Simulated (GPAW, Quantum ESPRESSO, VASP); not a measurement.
## One structure in several programs: In (I4/mmm, 1 atom in the cell)

Self-consistent single point.

```yaml
crystal:
  lattice:
    - [-1.62500, 1.62500, 2.47500]
    - [1.62500, -1.62500, 2.47500]
    - [1.62500, 1.62500, -2.47500]
  atoms:
    - { symbol: In, position: [0.00000, 0.00000, 0.00000] }
```

Shared settings, as Quantum ESPRESSO writes them: occupations = smearing; smearing = fermi-dirac; degauss = 0.0073499 Ry; K_POINTS = automatic 15 15 15 0 0 0. Potentials and cutoffs stand in the table.

| code | model | pressure (GPa) | cutoff |
|---|---|---|---|
| GPAW | PBEsol, GPAW PAW datasets PBEsol (made by gpaw-setup) | -1.30 | 600 eV |
| Quantum ESPRESSO | PBEsol, PSlibrary ultrasoft (PBE) pseudopotentials | -2.52 | 50 Ry |
| VASP | PBEsol, VASP's PBE PAW potentials (set 64) | -1.46 | 300 eV |

The spread over the programs that give each value: pressure within 1.22 GPa.

In the pressure, Quantum ESPRESSO (by 1.07) lies more than 1 GPa from the median of the plane-wave programs.

VASP's run is marked for a possible Pulay error in its stress at this cutoff; no cutoff test was made.

The starting cell has typed, rounded lattice constants, without a prior relaxation at this level.

Left out of this page: unnamed code, ABINIT, Elk, FLEUR and SIESTA (not drawn, or without a comparable value).
